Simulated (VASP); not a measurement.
These are PBE GGA, VASP's PBE PAW potentials (set 64) (plane waves; VASP 6.6.1) values and carry that method's errors.

The input files of a VASP run:

File POSCAR:
```
Au16H
1
    5.8764807546     0.0000000000     0.0000000000
    0.0000000000     5.8764807546     0.0000000000
    0.0000000000     0.0000000000    20.4913305382
Au H
16 1
Direct
  0.2500000000   0.2500000000   0.3479130000
  0.7500000000   0.2500000000   0.3479130000
  0.2500000000   0.7500000000   0.3479130000
  0.7500000000   0.7500000000   0.3479130000
  0.0000000000   0.0000000000   0.4493040000
  0.5000000000   0.0000000000   0.4493040000
  0.0000000000   0.5000000000   0.4493040000
  0.5000000000   0.5000000000   0.4493040000
  0.2500000000   0.2500000000   0.5506960000
  0.7500000000   0.2500000000   0.5506960000
  0.2500000000   0.7500000000   0.5506960000
  0.7500000000   0.7500000000   0.5506960000
  0.0000000000   0.0000000000   0.6520870000
  0.5000000000   0.0000000000   0.6520870000
  0.0000000000   0.5000000000   0.6520870000
  0.5000000000   0.5000000000   0.6520870000
  0.2500000000   0.0000000000   0.7143390000
```

File KPOINTS:
```
Regular mesh
0
gamma
  5 5 1
0 0 0
```

**INCAR**
```
! general
SYSTEM =Au16H
PREC   =Normal
ENCUT  =400
LREAL  =.FALSE.
LASPH  =.TRUE.

! electronic loop
EDIFF  =1E-5
NELM   =100
NELMIN =4
ALGO   =Normal
LMAXMIX=6

! smearing
ISMEAR =1
SIGMA  =0.1

! functional
GGA    =PE

! ions
IBRION =2
NSW    =50
ISIF   =2
EDIFFG =-0.03

! output
LWAVE  =.TRUE.
LCHARG =.FALSE.

! other
LDIPOL =.TRUE.
IDIPOL =3
DIPOL  =0.5 0.5 0.5
```

POTCAR, in this order: Au H (PBE.64 set). Program: vasp_std.

Unless said otherwise, spin-orbit coupling is left out, though it shifts the bands of the heavy elements here.

Problem. Predict the energy per atom (σ→0), band gap (on the k-mesh).

Solution. 
The energy per atom (σ→0) is -3.002 eV/atom and the band gap (on the k-mesh) comes out as none (metal, semimetal or under 0.01 eV).

### OSZICAR
```
...
DAV:   1    -0.510395440600E+02    0.89476E-03   -0.20553E+00  1908   0.369E+00    0.156E-01
DAV:   2    -0.510416840655E+02   -0.21400E-02   -0.22026E-02  1970   0.534E-01    0.102E-01
DAV:   3    -0.510415826808E+02    0.10138E-03   -0.83682E-04  2026   0.995E-02    0.716E-02
DAV:   4    -0.510415480262E+02    0.34655E-04   -0.26424E-04  2070   0.763E-02    0.293E-02
DAV:   5    -0.510415636892E+02   -0.15663E-04   -0.14539E-04  1898   0.115E-01    0.241E-02
DAV:   6    -0.510415404075E+02    0.23282E-04   -0.55997E-05  1354   0.781E-02    0.864E-03
DAV:   7    -0.510415378214E+02    0.25862E-05   -0.10375E-05  1246   0.132E-02
  11 F= -.51041538E+02 E0= -.51041020E+02  d E =-.110017E-02
```

The cell is a thin slab with vacuum, built from Au (fcc): (100) face, H adsorbed.
